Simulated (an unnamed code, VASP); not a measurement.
# Si57O97 (amorphous SiO1.7): VASP beside the unnamed code, part 2 of 2

One calculation is typed for both programs; each brings its own data sets. How far apart do they land? Of the first pair: The structure shown is the start of the unnamed-code relaxation below; VASP solves that cell, so the two are compared at the walk's first step.

VASP 6.6.1 and the unnamed code.

So far. Step 3 (VASP: single point, PBE, start cell, pair 1): The run ends at a pressure of -7.68 GPa, with forces up to 1.0 eV/Å.

### Step 4. Comparison

Known differences besides the potentials themselves: the cutoff is 420 eV in the unnamed code and 520 eV in VASP (PREC = Accurate, projectors in real space). Total energies have different zeros and are not compared.

Forces on 10 of the 154 atoms, those with the largest forces and the largest differences (eV/Å; atoms numbered as in POSCAR):

```tsv
atom	unnamed code x, y, z	VASP x, y, z
Si17	-0.385, -0.733, -0.491	-0.370, -0.716, -0.436
Si25	-0.362, -0.089, 0.342	-0.318, -0.117, 0.282
Si39	0.032, -0.379, 0.487	0.077, -0.368, 0.422
Si42	0.109, 0.048, -0.424	0.110, 0.034, -0.347
Si45	0.196, -0.321, 0.979	0.214, -0.315, 0.945
Si53	0.842, 0.243, 0.145	0.797, 0.251, 0.157
O92	-0.513, -0.060, 0.749	-0.486, -0.058, 0.719
O95	0.053, -0.805, -0.408	0.053, -0.775, -0.386
O118	-0.141, 0.799, 0.437	-0.138, 0.774, 0.409
O127	-0.238, 0.456, 0.691	-0.208, 0.426, 0.660
```

The forces differ by 20 meV/Å r.m.s., which is 6.3 % of the r.m.s. force of 0.313 eV/Å (both taken over all components).

### Step 5. The unnamed code: relaxation, PBE

This run makes the geometry at which the two programs are then compared.

The structure compared here is the end of the unnamed-code relaxation.

This is the run of step 2 again, met here at its other cell.

### Step 6. VASP: single point, PBE, relaxed atoms in a fixed cell, pair 2

The same cell, functional, mesh and smearing now go to VASP, with its own data sets.

Contents of INCAR:

```
SYSTEM = Si57O97
PREC = Accurate
ENCUT = 600
EDIFF = 1E-06
NELM = 120
ISMEAR = 0
SIGMA = 0.025
LREAL = Auto
ALGO = Normal
GGA = PE
NBANDS = 512
LORBIT = 11
LWAVE = .FALSE.
LCHARG = .FALSE.
ISIF = 2
LASPH = .TRUE.
GGA_COMPAT = .FALSE.
EFERMI = MIDGAP
NCORE = 4
```

Contents of POSCAR:

```
Si57O97
1.0
   13.3904700000      0.0883600000     -0.0363100000
    0.0883600000     13.5149500000      0.1029000000
   -0.0363100000      0.1029000000     13.2204600000
Si O
57 97
Direct
    0.1786200000      0.2290000000      0.9135300000
    0.8911400000      0.2334600000      0.7535300000
    0.7480800000      0.0124300000      0.1510000000
    0.9369000000      0.5939300000      0.5329200000
    0.5492500000      0.1727400000      0.6167600000
    0.0283500000      0.1619100000      0.0941900000
    0.2154600000      0.5331600000      0.1749500000
    0.3160000000      0.0875300000      0.0722500000
    0.7499000000      0.9042300000      0.3582600000
    0.3252200000      0.4174000000      0.8645800000
    0.7450500000      0.0646900000      0.5267700000
    0.0809200000      0.6043100000      0.3507300000
    0.4847400000      0.3849800000      0.2823400000
    0.5557500000      0.4081700000      0.8217600000
    0.6498500000      0.3303300000      0.1250600000
    0.3624800000      0.9043000000      0.8397700000
    0.5063300000      0.9629000000      0.2833400000
    0.0499400000      0.3575500000      0.8666400000
    0.7346000000      0.0892900000      0.8412200000
    0.9272100000      0.1461200000      0.4157300000
    0.0250800000      0.6345700000      0.1303000000
    0.5715900000      0.6006800000      0.7174000000
    0.9401000000      0.3797800000      0.5741000000
    0.2750700000      0.9135600000      0.0693800000
    0.0853000000      0.1307000000      0.7075000000
    0.5234200000      0.0623000000      0.8629300000
    0.3920900000      0.4043300000      0.6376600000
    0.2305200000      0.5333600000      0.4927000000
    0.8439800000      0.2142900000      0.2107100000
    0.4096500000      0.6748300000      0.5590300000
[... 118 atom lines left out ...]
    0.4295400000      0.8759400000      0.3253400000
    0.3853900000      0.6864100000      0.3036700000
    0.1560100000      0.1531900000      0.8064300000
    0.8690900000      0.8632000000      0.3764700000
    0.0542600000      0.3365800000      0.5526000000
    0.7739100000      0.7974000000      0.6022800000
```

Contents of KPOINTS:

```
Automatic mesh
0
Gamma
1 1 1
0 0 0
```

PAW data sets: Si and O (PBE family, release 64).

Started as:

```console
$ mpirun -np 16 vasp_gam
```

Numbers of over 12 decimals in the logs are rounded to 6 here.

The program printed:

```text
[... set-up lines as in an earlier step ...]
 entering main loop
       N       E                     dE             d eps       ncg     rms          rms(c)
DAV:   1     0.796839958928E+04    0.79684E+04   -0.49781E+05  1032   0.170E+03
DAV:   2    -0.506780728757E+03   -0.84752E+04   -0.81809E+04  1296   0.380E+02
DAV:   3    -0.129174459243E+04   -0.78496E+03   -0.77893E+03  1208   0.123E+02
DAV:   4    -0.131043375509E+04   -0.18689E+02   -0.18592E+02  1208   0.202E+01
[...]
DAV:  17    -0.115582406006E+04    0.21324E-04   -0.14014E-04  1328   0.342E-02    0.148E-02
DAV:  18    -0.115582406132E+04   -0.12633E-05   -0.80232E-05  1216   0.171E-02    0.140E-02
DAV:  19    -0.115582406053E+04    0.79533E-06   -0.74401E-06  1168   0.530E-03
   1 F= -.11558241E+04 E0= -.11558241E+04  d E =-.497129E-14
```

OUTCAR, selected parts (step 6):

```text
  Total      -51.1172994    -41.1567641    -46.4057650      0.3825289      3.1823532      1.6413131
  in kB      -34.2349330    -27.5640356    -31.0794638      0.2561922      2.1313264      1.0992412
  external PRESSURE =     -30.9594775 kB  Pullay stress =       0.0000000 kB

  FREE ENERGIE OF THE ION-ELECTRON SYSTEM (eV)
  ---------------------------------------------------
  free  energy   TOTEN  =     -1155.8240605263 eV

  energy  without entropy=    -1155.8240605263  energy(sigma->0) =    -1155.82406053

[... 1 part as in an earlier step ...]

[... 2 further parts left out ...]
[key lines of the parts left out:]
E-fermi :   3.7194
```

The run ends at a pressure of -3.10 GPa, with forces up to 0.093 eV/Å.

### Step 7. Comparison

What differs besides the data sets and the points named for the pairs above, as far as they apply: the cutoff is 420 eV in the unnamed code and 600 eV in VASP (PREC = Accurate, projectors in real space). Total energies have different zeros and are not compared.

The two programs side by side:

```tsv
quantity	unnamed code	VASP	difference
pressure (GPa)	-2.97	-3.10	+0.13
gap on the k mesh (eV)	0.273	0.271	+0.002
```

Forces on 8 of the 154 atoms, those with the largest forces and the largest differences (eV/Å; atoms numbered as in POSCAR):

```tsv
atom	unnamed code x, y, z	VASP x, y, z
Si15	0.012, -0.024, 0.024	0.012, -0.056, 0.049
Si16	-0.004, 0.002, 0.005	-0.074, -0.002, -0.024
Si25	-0.005, 0.016, -0.007	0.039, -0.019, -0.063
Si37	-0.019, -0.008, -0.014	-0.054, -0.039, 0.033
Si39	-0.003, -0.003, 0.005	0.057, 0.019, -0.053
Si42	-0.007, 0.007, -0.004	-0.017, -0.002, 0.072
Si44	-0.017, 0.004, 0.004	-0.016, -0.016, 0.075
Si56	-0.017, 0.014, -0.005	-0.078, 0.036, -0.036
```

The forces differ by 20 meV/Å r.m.s., which is 93.1 % of the r.m.s. force of 0.022 eV/Å (both taken over all components). A gap on the mesh is an upper bound, since the band edges may lie between its points.

### Step 8. What came out

| Property | Result |
| --- | --- |
| r.m.s. force difference (single point, PBE, start cell, pair 1) | 6.3 % of the r.m.s. force |
| r.m.s. force difference (single point, PBE, relaxed atoms in a fixed cell, pair 2) | 20 meV/Å |

What this shows: The r.m.s. force difference is 6.3 % of the r.m.s. force (single point, PBE, start cell, pair 1), beyond the 3 % picked in this series as the mark of a large difference. What causes the difference of the single point, PBE, start cell, pair 1 pair stays open here. What causes the difference of the single point, PBE, relaxed atoms in a fixed cell, pair 2 pair stays open here. How closely two codes agree says nothing of how well the functional describes the real material.

[Lines on the potential files, build, host, timing and source positions are cut from VASP's logs without a mark.]

[Logs are printed without paths, hosts, clocks, repeated set-up lines and the standing remarks that a program may print on its own settings, such as how far it seeks lower states.]

[Hosts, paths, dates, database ids (printed as entryN), source tags and the programs' standing remarks are cut or masked in the printed files.]

[VASP runs that did not converge can be left out without a line of their own.]
